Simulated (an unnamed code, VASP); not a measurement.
# Cross-check of Sb between VASP and the unnamed code, part 2 of 2

Aim: how closely do two programs agree when they are given the same cell, functional and k mesh? The cell is taken from a series of runs on this material, whose earlier steps may have relaxed, scaled, displaced or heated it; both programs get it as it stands.

VASP 6.6.1 and the unnamed code.

So far: The starting structure; VASP: zone-centre phonons, PBE, pair 1; the unnamed code: zone-centre phonons, PBE, pair 1; Differences.

## 5. The unnamed code: zone-centre phonons, PBE, pair 2

Level of this step: the unnamed code beside VASP: Kohn-Sham DFT, plane waves, PBE (unnamed code).

Second derivatives magnify differences that forces hide, and they need a tight electronic threshold.

The cell is taken from a series of runs on this material, whose earlier steps may have relaxed, scaled, displaced or heated it; both programs get it as it stands.

input.yaml reads:

```yaml
crystal:
  lattice:
    - [4.1232575468, 0.0, 0.0]
    - [-2.0616287734, 3.4994288662, 0.0]
    - [0.0, 0.0, 27.08]
  atoms:
    - { symbol: Sb, position: [0.3323443661, 0.6646887321, 0.3997101822] }
    - { symbol: Sb, position: [0.6676556339, 0.3353112679, 0.338842255] }
  periodic: [true, true, false]
kpoints:
  mp_grid: { grid: [9, 9, 1] }
hamiltonian:
  xc: pbe
  pseudopotentials: { kind: paw, paw: { folder: soft_1 } }
scf:
  occupations: { method: fixed }
output:
  eigenvalues: true
phonons:
  method: dfpt
```

Command:

```bash
$ dft run input.yaml --threads 4 --pin off --max-ram 16384MiB --backend cpu --events-out ev --progress --plain --runs-dir out
```

Numbers of over 12 decimals in the logs are rounded to 6 here.

Log:

```text
[...]
Crystal: 2 atoms, lattice volume = 390.739 Å³
Basis set: ecut = 420 eV, 7599 PW (Γ), exchange–correlation on 60×60×384 points (8 copies of the dense FFT grid, shifted against one another)
Bands: 19, of which v1, the nominal top of the filled ones, is band 15 counted from 1 (14 counted from 0)
Symmetry: 4 space group operations
[...]
k-point 24: bands = [... 11 lower, -11.9636, -7.5104, -7.4754, -5.6819, -2.5278, -2.3025, -0.7736, 1.0645]
  ° read free of the cell's end (the report's vacuum.weakly_bound_levels)
[...]
ASR residual: 1.069e-4 → 0.000e0 eV/Å²; symmetrization residual: 3.112e-5 eV/Å²
[...]
ASR residual per site (eV/Å²): 9.40e-5 1.07e-4
  Γ frequencies (cm⁻¹): 0.00 0.00 0.00 159.78 161.15 200.98
[...]
[key lines of the parts left out:]
SCF converged after 9 iterations
Free energy (F): -12968.986022 eV
Fermi energy:    -4.645360 eV
```

Wall time 35 s (4 threads of Arm Neoverse V1, shared host); peak memory 1.1 GiB.

## 6. VASP: zone-centre phonons, PBE, pair 2

The same cell, functional and mesh now go to VASP, with its own data sets.

INCAR reads:

```
SYSTEM = Sb
PREC = Accurate
ENCUT = 500
EDIFF = 1E-08
NELM = 120
ISMEAR = 0
SIGMA = 0.01
LREAL = .FALSE.
ALGO = Normal
GGA = PE
NBANDS = 11
LORBIT = 11
LWAVE = .FALSE.
LCHARG = .FALSE.
ISIF = 2
IBRION = 8
LASPH = .TRUE.
GGA_COMPAT = .FALSE.
EFERMI = MIDGAP
NELMDL = -8
KPAR = 2
```

POSCAR reads:

```
Sb
1.0
    4.1232575468      0.0000000000      0.0000000000
   -2.0616287734      3.4994288662      0.0000000000
    0.0000000000      0.0000000000     27.0800000000
Sb
2
Direct
    0.3323443660      0.6646887322      0.3997101822
    0.6676556339      0.3353112680      0.3388422550
```

KPOINTS reads:

```
Automatic mesh
0
Gamma
9 9 1
0 0 0
```

The projector-augmented-wave data sets are Sb (PBE family, release 64).

Command:

```bash
$ mpirun -np 2 vasp_std
```

Log:

```text
[... set-up lines as in an earlier step ...]
 entering main loop
       N       E                     dE             d eps       ncg     rms          rms(c)
DAV:   1     0.550015275658E+02    0.55002E+02   -0.24327E+03   550   0.535E+02
DAV:   2    -0.314695037414E+01   -0.58148E+02   -0.52202E+02   861   0.840E+01
DAV:   3    -0.807351629271E+01   -0.49266E+01   -0.49162E+01   793   0.328E+01
DAV:   4    -0.814340153405E+01   -0.69885E-01   -0.69873E-01   690   0.497E+00
[...]
DAV:  24    -0.809911724388E+01   -0.52868E-07    0.26472E-10   710   0.491E-05    0.525E-06
DAV:  25    -0.809911725838E+01   -0.14493E-07    0.67200E-10   588   0.216E-05    0.140E-06
DAV:  26    -0.809911726229E+01   -0.39092E-08    0.76095E-10   473   0.976E-06
   1 F= -.80991173E+01 E0= -.80991173E+01  d E =0.000000E+00
 Linear response reoptimize wavefunctions to high precision
DAV:   1    -0.809911726272E+01   -0.43235E-09    0.78212E-10   565   0.321E-06
DAV:   2    -0.809911726274E+01   -0.20918E-10    0.78025E-10   428   0.865E-07
 Linear response DOF=           3
 Linear response progress:
[...]
RMM:   9    -0.228835757667E-01    0.38052E-07   -0.11978E-09  1029   0.918E-05    0.115E-05
RMM:  10    -0.228836237550E-01   -0.47988E-07   -0.22474E-10  1013   0.428E-05    0.190E-06
RMM:  11    -0.228836225549E-01    0.12001E-08    0.93140E-11  1063   0.123E-05    0.118E-06
 first order change of Fermi-energy  -0.62088E+00
 force on displaced ion       1 direction 2 :   0.000  -5.958   0.132
 Linear response progress:
  Degree of freedom:   3/  3
       N       E                     dE             d eps       ncg     rms          rms(c)
RMM:   1    -0.430440426406E-01   -0.43044E-01    0.27584E-02  1096   0.114E+00
RMM:   2    -0.423677221174E-01    0.67632E-03   -0.16903E-03   921   0.240E-01    0.743E-02
RMM:   3    -0.420960467945E-01    0.27168E-03   -0.17641E-04   993   0.701E-02    0.432E-02
RMM:   4    -0.418829790795E-01    0.21307E-03   -0.15216E-04  1019   0.531E-02    0.131E-02
[...]
RMM:  13    -0.419114421135E-01   -0.71955E-07    0.18218E-09  1106   0.168E-04    0.526E-05
RMM:  14    -0.419116479062E-01   -0.20579E-06   -0.15332E-08  1123   0.249E-04    0.320E-05
RMM:  15    -0.419116489097E-01   -0.10035E-08   -0.39446E-09  1066   0.474E-05    0.129E-05
 first order change of Fermi-energy   0.21214E+01
 force on displaced ion       1 direction 3 :  -0.000   0.130  -9.363
 Linear response finished
```

OUTCAR, selected parts (step 6):

```text
  Total        0.1617731      0.6380995      0.1380785      0.0000000     -0.0016364      0.0000000
  in kB        0.6633316      2.6164513      0.5661748      0.0000000     -0.0067099      0.0000000
  external PRESSURE =       1.2819859 kB  Pullay stress =       0.0000000 kB

 POSITION                                       TOTAL-FORCE (eV/Angst)
 -----------------------------------------------------------------------------------
     -0.00000      2.32603     10.82415         0.000000     -0.000671      0.084961
      2.06163      1.17340      9.17585         0.000000      0.000671     -0.084961
 -----------------------------------------------------------------------------------
    total drift:                                0.000000     -0.000000     -0.000003

[... 1 part as in an earlier step ...]

[... 1 further part left out ...]
```

## 7. Differences

What differs besides the data sets and the points named for the pairs above, as far as they apply: the data sets hold 30 valence electrons in the unnamed code (on its PAW soft_1 files) and 10 in VASP. Total energies have different zeros and are not compared.

Compared:

```tsv
quantity	unnamed code	VASP	difference
optical mode 1 (cm⁻¹)	159.8	161.8	-1.23 %
optical mode 2 (cm⁻¹)	161.2	163.1	-1.18 %
optical mode 3 (cm⁻¹)	201.0	204.6	-1.75 %
```

Modes are paired by rising frequency, not by their patterns, so a pair may set unlike modes beside each other; they are those without the splitting of longitudinal modes. Where the cell holds vacuum, a pressure given here is an average over it and none of the material.

## 8. The unnamed code: zone-centre phonons, PBE, pair 3

Second derivatives magnify differences that forces hide, and they need a tight electronic threshold.

The cell is taken from a series of runs on this material, whose earlier steps may have relaxed, scaled, displaced or heated it; both programs get it as it stands.

input.yaml, the sections that differ from step 5:

```yaml
crystal:
  lattice:
    - [4.0820249713, 0.0, 0.0]
    - [-2.0410124856, 3.5708457818, 0.0]
    - [0.0, 0.0, 27.08]
  atoms:
    - { symbol: Sb, position: [0.3337991064, 0.6675982129, 0.3995727901] }
    - { symbol: Sb, position: [0.6662008936, 0.3324017871, 0.3389796471] }
  periodic: [true, true, false]
# kpoints, hamiltonian, scf, output, phonons: as in step 5
```

Command:

```bash
$ dft run input.yaml --threads 4 --pin off --max-ram 16384MiB --backend cpu --events-out ev --progress --plain --runs-dir out
```

Log:

```text
[...]
Crystal: 2 atoms, lattice volume = 394.726 Å³
Basis set: ecut = 420 eV, 7651 PW (Γ), exchange–correlation on 60×60×384 points (8 copies of the dense FFT grid, shifted against one another)
Bands: 19, of which v1, the nominal top of the filled ones, is band 15 counted from 1 (14 counted from 0)
Symmetry: 4 space group operations
[...]
k-point 24: bands = [... 11 lower, -11.9794, -7.5092, -7.4975, -5.6581, -2.5209, -2.3459, -0.9873, 0.9636]
  ° read free of the cell's end (the report's vacuum.weakly_bound_levels)
[...]
ASR residual: 1.052e-4 → 0.000e0 eV/Å²; symmetrization residual: 2.105e-5 eV/Å²
[...]
ASR residual per site (eV/Å²): 1.05e-4 9.55e-5
  Γ frequencies (cm⁻¹): 0.00 0.00 0.00 159.37 160.12 199.66
[...]
[key lines of the parts left out:]
SCF converged after 9 iterations
Free energy (F): -12968.990615 eV
Fermi energy:    -4.746232 eV
```

Run time: 33 s. Hardware: 4 threads of Arm Neoverse V1, shared host; peak memory 1.1 GiB.

## 9. VASP: zone-centre phonons, PBE, pair 3

The same cell, functional and mesh now go to VASP, with its own data sets.

INCAR is that of step 6.

POSCAR reads:

```
Sb
1.0
    4.0820249713      0.0000000000      0.0000000000
   -2.0410124856      3.5708457818      0.0000000000
    0.0000000000      0.0000000000     27.0800000000
Sb
2
Direct
    0.3337991066      0.6675982130      0.3995727901
    0.6662008936      0.3324017872      0.3389796471
```

KPOINTS is that of step 6.

Command:

```bash
$ mpirun -np 2 vasp_std
```

Log:

```text
[... set-up lines as in an earlier step ...]
 entering main loop
       N       E                     dE             d eps       ncg     rms          rms(c)
DAV:   1     0.550526073378E+02    0.55053E+02   -0.24004E+03   550   0.531E+02
DAV:   2    -0.305658966349E+01   -0.58109E+02   -0.52698E+02   863   0.868E+01
DAV:   3    -0.805548732854E+01   -0.49989E+01   -0.49871E+01   747   0.330E+01
DAV:   4    -0.814603612753E+01   -0.90549E-01   -0.90533E-01   719   0.554E+00
[...]
DAV:  24    -0.810339390747E+01   -0.45699E-07    0.37137E-10   692   0.449E-05    0.539E-06
DAV:  25    -0.810339392111E+01   -0.13637E-07    0.70830E-10   522   0.203E-05    0.117E-06
DAV:  26    -0.810339392433E+01   -0.32192E-08    0.78287E-10   494   0.900E-06
   1 F= -.81033939E+01 E0= -.81033939E+01  d E =0.000000E+00
 Linear response reoptimize wavefunctions to high precision
DAV:   1    -0.810339392466E+01   -0.33151E-09    0.79509E-10   539   0.321E-06
DAV:   2    -0.810339392465E+01    0.54570E-11    0.79802E-10   476   0.784E-07
 Linear response DOF=           3
 Linear response progress:
[...]
RMM:   9    -0.230911714545E-01    0.38971E-07   -0.17129E-09  1046   0.933E-05    0.118E-05
RMM:  10    -0.230912174363E-01   -0.45982E-07   -0.19738E-10  1010   0.438E-05    0.210E-06
RMM:  11    -0.230912168342E-01    0.60218E-09    0.78653E-11  1066   0.125E-05    0.137E-06
 first order change of Fermi-energy   0.87995E+00
 force on displaced ion       1 direction 2 :  -0.000  -5.825  -0.062
 Linear response progress:
  Degree of freedom:   3/  3
       N       E                     dE             d eps       ncg     rms          rms(c)
RMM:   1    -0.427821633636E-01   -0.42782E-01    0.27760E-02  1085   0.114E+00
RMM:   2    -0.421502292048E-01    0.63193E-03   -0.16783E-03   920   0.238E-01    0.734E-02
RMM:   3    -0.418764225979E-01    0.27381E-03   -0.17771E-04   989   0.697E-02    0.427E-02
RMM:   4    -0.416608292260E-01    0.21559E-03   -0.15407E-04  1019   0.533E-02    0.129E-02
[...]
RMM:  13    -0.416888806203E-01   -0.57003E-07   -0.87701E-09  1100   0.158E-04    0.522E-05
RMM:  14    -0.416890716423E-01   -0.19102E-06   -0.24090E-08  1119   0.243E-04    0.326E-05
RMM:  15    -0.416890743645E-01   -0.27222E-08   -0.35161E-10  1062   0.449E-05    0.126E-05
 first order change of Fermi-energy   0.20862E+01
 force on displaced ion       1 direction 3 :  -0.000  -0.063  -9.238
 Linear response finished
```

Hardware: 2 MPI ranks of AMD EPYC 9R45 (Zen 5), shared host.

From OUTCAR (step 9):

```text
  Total        0.3334125      0.0917301      0.1361895      0.0000000      0.0007909      0.0000000
  in kB        1.3533091      0.3723291      0.5527883      0.0000000      0.0032101      0.0000000
  external PRESSURE =       0.7594755 kB  Pullay stress =       0.0000000 kB

 POSITION                                       TOTAL-FORCE (eV/Angst)
 -----------------------------------------------------------------------------------
      0.00000      2.38389     10.82043         0.000000      0.000377      0.084139
      2.04101      1.18696      9.17957        -0.000000     -0.000377     -0.084139
 -----------------------------------------------------------------------------------
    total drift:                               -0.000000     -0.000001     -0.000001

[... 1 part as in an earlier step ...]

[... 1 further part left out ...]
```

## 10. Comparison

What differs besides the data sets and the points named for the pairs above, as far as they apply: the data sets hold 30 valence electrons in the unnamed code (on its PAW soft_1 files) and 10 in VASP. Total energies have different zeros and are not compared.

The two programs side by side:

```tsv
quantity	unnamed code	VASP	difference
optical mode 1 (cm⁻¹)	159.4	161.3	-1.19 %
optical mode 2 (cm⁻¹)	160.1	162.1	-1.24 %
optical mode 3 (cm⁻¹)	199.7	203.2	-1.72 %
```

Modes are paired by rising frequency, not by their patterns, so a pair may set unlike modes beside each other; they are those without the splitting of longitudinal modes. Where the cell holds vacuum, a pressure given here is an average over it and none of the material.

## 11. What came out

* r.m.s. difference of the optical zone-centre modes, each program's sorted by frequency (zone-centre phonons, PBE, pair 1): 2.6 cm⁻¹
* difference in optical mode 3 (zone-centre phonons, PBE, pair 1): -1.7 %
* r.m.s. difference of the optical zone-centre modes, each program's sorted by frequency (zone-centre phonons, PBE, pair 2): 2.6 cm⁻¹
* difference in optical mode 3 (zone-centre phonons, PBE, pair 2): -1.8 %
* r.m.s. difference of the optical zone-centre modes, each program's sorted by frequency (zone-centre phonons, PBE, pair 3): 2.6 cm⁻¹
* difference in optical mode 3 (zone-centre phonons, PBE, pair 3): -1.7 %

What this shows: The r.m.s. difference of the optical zone-centre modes, each program's sorted by frequency is 2.6 cm⁻¹ (zone-centre phonons, PBE, pair 1). The data sets hold unlike numbers of valence electrons (30 in the unnamed code and 10 in VASP), so part of the differences may come from the potentials. Among the rows given in per cent, the largest difference of the zone-centre phonons, PBE, pair 1 pair is in optical mode 3, -1.7 %. Among the rows given in per cent, the largest difference of the zone-centre phonons, PBE, pair 2 pair is in optical mode 3, -1.8 %. Among the rows given in per cent, the largest difference of the zone-centre phonons, PBE, pair 3 pair is in optical mode 3, -1.7 %. 1 further pair of this series is not shown here. How closely two codes agree says nothing of how well the functional describes the real material.

[Lines on the potential files, build, host, timing and source positions are cut from VASP's logs without a mark.]

[Logs are printed without paths, hosts, clocks, repeated set-up lines and the standing remarks that a program may print on its own settings, such as how far it seeks lower states.]

[Hosts, paths, dates, database ids (printed as entryN), source tags and the programs' standing remarks are cut or masked in the printed files.]

[VASP runs that did not converge can be left out without a line of their own.]
